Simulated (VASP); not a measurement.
# HgI2: single point with LDA

HgI2:

```
Hg I
1.0
     0.00000    3.83937    3.83937
     3.83937    0.00000    3.83937
     3.83937    3.83937    0.00000
Hg I
1 2
Direct
  0.00000 0.00000 0.00000
  0.25000 0.25000 0.25000
  0.75000 0.75000 0.75000
```

The cell was built by a generator and needn't be a form met in nature.

* Program: VASP 6.6.1
* Task: single point
* Functional: LDA
* Potentials or basis: VASP PAW LDA potentials, release 64 (Hg, I)
* Cutoff: 520 eV
* k mesh: 6 × 6 × 6
* Occupations: fermi-dirac, width 0.02 eV
* Spin: no spin polarisation

- Pressure: -2.7 GPa
- Band gap on the k mesh: none (metal or under the smearing width)

Levels at points of the mesh, in eV from the Fermi level:
| k point | band 9 | band 10 | band 11 | band 12 | band 13 | band 14 | band 15 | band 16 | band 17 | band 18 |
| --- | --- | --- | --- | --- | --- | --- | --- | --- | --- | --- |
| (0.00, 0.00, 0.00) | -1.92 | -1.92 | -1.90 | -0.87 | -0.87 | -0.87 | 3.45 | 3.45 | 3.45 | 6.19 |
| (0.50, 0.00, 0.00) | -2.20 | -2.11 | -2.11 | -1.39 | -1.39 | 1.01 | 5.26 | 5.26 | 5.89 | 7.19 |
| (0.50, 0.50, 0.00) | -3.25 | -3.25 | -0.08 | -0.06 | -0.06 | 0.08 | 4.13 | 6.23 | 6.58 | 6.58 |

Wall time 22 s on 1 thread of Intel(R) Xeon(R) Platinum 8559C (Emerald Rapids), with other jobs on the host, peak memory 0.2 GiB.

Spin-orbit coupling is left out, which matters for the levels of Hg, I.
